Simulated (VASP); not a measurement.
Level of theory: HSE06 screened hybrid, VASP's PBE PAW potentials (set 64) (plane waves; VASP).

Input for VASP

File KPOINTS:
```
K-points
0
gamma
  1 1 1
```

INCAR:
```
LHFCALC = .TRUE.
PREC = Normal
SIGMA = 0.05
LASPH = .TRUE.
HFSCREEN = 0.2   # 1/Angstrom
ENCUT = 400   # plane-wave cut-off (eV)
PRECFOCK = Fast
LWAVE = .FALSE.
ISYM = 0
NELMIN = 4
LCHARG = .FALSE.
SYSTEM = B31CN31
GGA = PE
ALGO = Normal   # blocked Davidson
ISMEAR = 0   # Gaussian
NELM = 50
ISIF = 0
LREAL = Auto   # projection in real space or not
EDIFF = 1E-5   # SCF stop (eV)
AEXX = 0.25
```

POSCAR:
```
B31CN31
14.497770
  0.4999999880   0.0000000000   0.0000000000
  0.0000000000   0.4999999880   0.0000000000
  0.0000000000   0.0000000000   0.4999999880
B N C
31 31 1
direct
  0.5009880326   0.9998728047   0.9993124349
  0.7518395931   0.2489099197   0.9971691742
  0.7517794389   0.9978459831   0.2482369073
  0.0011428338   0.9995011089   0.9988239161
  0.2523991779   0.2501756067   0.0007001907
  0.5004536385   0.5001855402   0.0008405018
  0.7504721164   0.7482097279   0.0006481154
  0.2525196328   0.0012934515   0.2496132312
  0.5127527120   0.2481958707   0.2473758754
  0.7526331656   0.4878273343   0.2473452231
  0.5005027908   0.0015035165   0.4995503794
  0.7525112134   0.2481791741   0.4874209036
  0.7504706914   0.0012650116   0.7475181929
  0.0008501868   0.4997157338   0.9992569544
  0.2501726246   0.7505194791   0.0015379248
  0.0028081270   0.2488482104   0.2482534607
  0.2531836749   0.4997788285   0.2532220466
  0.5008964654   0.7474087312   0.2531682176
  0.0008133999   0.9998574822   0.4990376862
  0.2531425388   0.2537300720   0.4992432508
  0.7469030016   0.7474441481   0.4992201930
  0.2501396087   0.0020242849   0.7498772289
  0.5007716626   0.2536999880   0.7469788633
  0.7469152785   0.4998044490   0.7469773395
  0.9994214236   0.7481579047   0.2496200845
  0.9991219377   0.5001837434   0.4995731303
  0.2477176407   0.7528973078   0.5022308038
  0.9993849659   0.2502238248   0.7475632009
  0.2475762209   0.5028398758   0.7524616991
  0.4978390765   0.7530347669   0.7524021224
  0.9986026397   0.7505571996   0.7498908653
  0.6281576241   0.1226546830   0.1220142774
  0.8781003946   0.3725351252   0.1219827148
  0.8779045818   0.1226934344   0.3719352934
  0.1276548933   0.1246342200   0.1240373122
  0.3813659815   0.3759294936   0.1289701848
  0.6247821101   0.6192537447   0.1289186821
  0.8760247369   0.8730117549   0.1240220299
  0.3815058101   0.1296530336   0.3752308244
  0.8709722149   0.6192076805   0.3752557459
  0.6247231378   0.1296481531   0.6186575835
  0.8709989625   0.3759655428   0.6186570826
  0.8759681684   0.1246596973   0.8723486416
  0.1262597765   0.6244728732   0.1265786627
  0.3762974693   0.8744249370   0.1265724256
  0.1264351562   0.3752895943   0.3746758770
  0.3726387105   0.6279711965   0.3841199240
  0.6254150394   0.8741946967   0.3746745327
  0.1262072718   0.1270615256   0.6238200384
  0.3724131047   0.3845681899   0.6276386702
  0.6160192919   0.6281230622   0.6276528107
  0.8735619077   0.8744927119   0.6237582028
  0.3761740843   0.1270170331   0.8738860828
  0.6253400559   0.3752754461   0.8736508356
  0.8735615398   0.6244914471   0.8739021615
  0.1247096551   0.8760094769   0.3752476084
  0.1224731834   0.6267699089   0.6261679661
  0.3739747581   0.8781821628   0.6261245388
  0.1246159360   0.3759001996   0.8754584369
  0.3739236354   0.6267619516   0.8775960471
  0.6247746159   0.8760369338   0.8754220712
  0.1249981326   0.8757015354   0.8750924527
  0.4891715486   0.5113354743   0.5111481641
```

POTCAR, in this order: B N C (PBE.64 set). Program: vasp_gam. Read from the step before: WAVECAR.

The resulting files:

**OSZICAR**
```
       N       E                     dE             d eps       ncg     rms          rms(c)
DAV:   1    -0.631745597340E+03   -0.63175E+03   -0.78040E+00   316   0.842E+00    0.270E+00
DAV:   2    -0.631781466956E+03   -0.35870E-01   -0.12815E-01   354   0.890E-01    0.174E+00
DAV:   3    -0.631761476476E+03    0.19990E-01   -0.11572E-02   352   0.299E-01    0.974E-01
DAV:   4    -0.631756073645E+03    0.54028E-02   -0.68161E-03   360   0.205E-01    0.546E-01
DAV:   5    -0.631754767875E+03    0.13058E-02   -0.13986E-03   352   0.970E-02    0.305E-01
DAV:   6    -0.631754346857E+03    0.42102E-03   -0.29094E-04   352   0.492E-02    0.166E-01
DAV:   7    -0.631754221474E+03    0.12538E-03   -0.91161E-05   346   0.287E-02    0.885E-02
DAV:   8    -0.631754185623E+03    0.35850E-04   -0.20701E-05   226   0.147E-02    0.492E-02
DAV:   9    -0.631754175027E+03    0.10596E-04   -0.72898E-06   202   0.927E-03    0.268E-02
DAV:  10    -0.631754172150E+03    0.28772E-05   -0.18511E-06   208   0.451E-03
   1 F= -.63175417E+03 E0= -.63175417E+03  d E =-.670273E-19
```

OUTCAR:
```
------------------------ aborting loop because EDIFF is reached ----------------------------------------
  volume of cell :      380.90
      direct lattice vectors                 reciprocal lattice vectors
     7.248884826  0.000000000  0.000000000     0.137952254  0.000000000  0.000000000
     0.000000000  7.248884826  0.000000000     0.000000000  0.137952254  0.000000000
     0.000000000  0.000000000  7.248884826     0.000000000  0.000000000  0.137952254
  FREE ENERGIE OF THE ION-ELECTRON SYSTEM (eV)
  ---------------------------------------------------
  free  energy   TOTEN  =      -631.7541721498 eV

  energy  without entropy=     -631.7541721498  energy(sigma->0) =     -631.75417215

  exchange ACFDT corr.  =         0.00000000  see jH, gK, PRB 81, 115126
```
(Selected blocks of OUTCAR.)

OUTCAR:
```
 val. band max:        9.9447394990   @ k =   0.0000   0.0000   0.0000

 cond. band min:      12.1197973449   @ k =   0.0000   0.0000   0.0000


 Fermi energy:        10.2632559438

 k-point     1 :       0.0000    0.0000    0.0000
  band No.  band energies     occupation
      1     -15.7514      2.00000
      2     -14.0603      2.00000
      3     -13.6728      2.00000
      4     -13.6720      2.00000
      5     -13.6094      2.00000
      6     -13.6086      2.00000
      7     -13.3735      2.00000
      8     -12.3273      2.00000
      9     -11.9775      2.00000
     10     -11.9759      2.00000
     11     -11.8773      2.00000
     12     -11.8764      2.00000
     13     -11.8395      2.00000
     14     -11.8387      2.00000
     15     -11.8371      2.00000
     16     -11.7909      2.00000
     17     -11.7891      2.00000
     18     -11.7527      2.00000
     19     -11.4782      2.00000
     20     -11.3246      2.00000
     21     -11.3133      2.00000
     22     -11.3120      2.00000
     23     -10.5383      2.00000
     24      -9.8370      2.00000
     25      -9.8352      2.00000
     26      -9.6984      2.00000
     27      -9.6000      2.00000
     28      -9.5999      2.00000
     29      -9.4970      2.00000
     30      -9.4959      2.00000
     31      -9.4199      2.00000
     32      -5.5635      2.00000
     33      -5.2513      2.00000
     34      -5.1881      2.00000
     35      -5.1875      2.00000
     36      -3.9075      2.00000
     37      -3.3930      2.00000
     38      -3.3923      2.00000
     39      -3.2699      2.00000
     40      -2.5460      2.00000
     41      -2.1364      2.00000
     42      -2.1364      2.00000
     43      -2.0757      2.00000
     44      -2.0745      2.00000
     45      -2.0557      2.00000
     46      -2.0385      2.00000
     47      -2.0378      2.00000
     48      -1.9929      2.00000
     49      -1.9501      2.00000
     50      -1.9407      2.00000
     51      -1.9392      2.00000
...
```

The supercell is sampled at Γ alone, which is coarse: total energies, pressure and levels can be off, energies of defects by several tenths of an eV.

The cell is a supercell with a defect, built from BN (zinc blende): C_B-vac_N. The cell's shape comes from a PBE relaxation. The run is not spin-polarised, so no state with unpaired spins was tried.
